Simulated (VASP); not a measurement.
A convergence study with VASP on NaH (rock salt): a few settings are varied, all else stays as given below, so the limit is that of these other settings.

```yaml
crystal:
  lattice:
    - [0.00000, 2.44000, 2.44000]
    - [2.44000, 0.00000, 2.44000]
    - [2.44000, 2.44000, 0.00000]
  atoms:
    - { symbol: Na, position: [0.00000, 0.00000, 0.00000] }
    - { symbol: H, position: [0.50000, 0.50000, 0.50000] }
```

Computed with PBE GGA, VASP's PBE PAW potentials (set 64) (plane waves; VASP). The last row used: 550 eV cut-off, 16×16×16 Γ-centred mesh, second-order Methfessel-Paxton smearing of 0.40 eV, potentials Na_pv H.

Gaps are read on the run's mesh, which can miss a band edge.

```csv
setting,E (eV/atom),pressure (GPa),gap on the mesh (eV),irreducible k-points
"ISMEAR = -1, SIGMA = 0.01, 5×5×5 mesh",-2.5430,-0.66,4.541,10
"ISMEAR = -1, SIGMA = 0.2, 5×5×5 mesh",-2.5430,-0.66,4.541,10
"ISMEAR = 0, SIGMA = 0.01, 5×5×5 mesh",-2.5430,-0.66,4.541,10
"ISMEAR = 0, SIGMA = 0.2, 5×5×5 mesh",-2.5430,-0.66,4.541,10
"ISMEAR = 1, SIGMA = 0.01, 5×5×5 mesh",-2.5430,-0.66,4.541,10
"ISMEAR = 1, SIGMA = 0.2, 5×5×5 mesh",-2.5427,-0.66,4.541,10
"ISMEAR = 2, SIGMA = 0.01, 5×5×5 mesh",-2.5430,-0.66,4.541,10
"ISMEAR = 2, SIGMA = 0.2, 5×5×5 mesh",-2.5427,…,4.541,10
"ISMEAR = -1, SIGMA = 0.05, 10×10×10 mesh",-2.5431,-0.66,3.729,47
"ISMEAR = -1, SIGMA = 0.2, 10×10×10 mesh",-2.5431,-0.66,3.729,47
"ISMEAR = 0, SIGMA = 0.05, 10×10×10 mesh",-2.5431,-0.66,3.729,47
"ISMEAR = 0, SIGMA = 0.2, 10×10×10 mesh",-2.5431,-0.66,3.729,47
"ISMEAR = 1, SIGMA = 0.05, 10×10×10 mesh",-2.5431,-0.66,3.729,47
"ISMEAR = 1, SIGMA = 0.2, 10×10×10 mesh",-2.5429,-0.66,3.730,47
"ISMEAR = 2, SIGMA = 0.05, 10×10×10 mesh",-2.5431,-0.66,3.729,47
"ISMEAR = 2, SIGMA = 0.2, 10×10×10 mesh",-2.5429,-0.66,3.730,47
"ISMEAR = -1, SIGMA = 0.05, 16×16×16 mesh",-2.5431,-0.66,3.712,145
"ISMEAR = -1, SIGMA = 0.4, 16×16×16 mesh",…,…,…,145
"ISMEAR = 0, SIGMA = 0.05, 16×16×16 mesh",-2.5431,-0.66,3.712,145
"ISMEAR = 0, SIGMA = 0.4, 16×16×16 mesh",-2.5431,-0.66,3.712,145
"ISMEAR = 1, SIGMA = 0.05, 16×16×16 mesh",-2.5431,-0.66,3.712,145
"ISMEAR = 1, SIGMA = 0.4, 16×16×16 mesh",-2.5421,-0.67,3.714,145
"ISMEAR = 2, SIGMA = 0.05, 16×16×16 mesh",-2.5431,-0.66,3.712,145
"ISMEAR = 2, SIGMA = 0.4, 16×16×16 mesh",-2.5422,-0.67,3.713,145
```

Problem. Some entries are withheld; supply them.

Solution. 
- ISMEAR = -1, SIGMA = 0.4, 16×16×16 mesh, E (eV/atom): -2.5410
- ISMEAR = -1, SIGMA = 0.4, 16×16×16 mesh, pressure (GPa): -0.63
- ISMEAR = -1, SIGMA = 0.4, 16×16×16 mesh, gap on the mesh (eV): 3.715
- ISMEAR = 2, SIGMA = 0.2, 5×5×5 mesh, pressure (GPa): -0.65

Left out are rungs that failed or repeat a setting and relaxations that didn't move; long series are thinned to 24 rows.

The compound is NaH in the rock salt structure. The cell was not relaxed at this level.
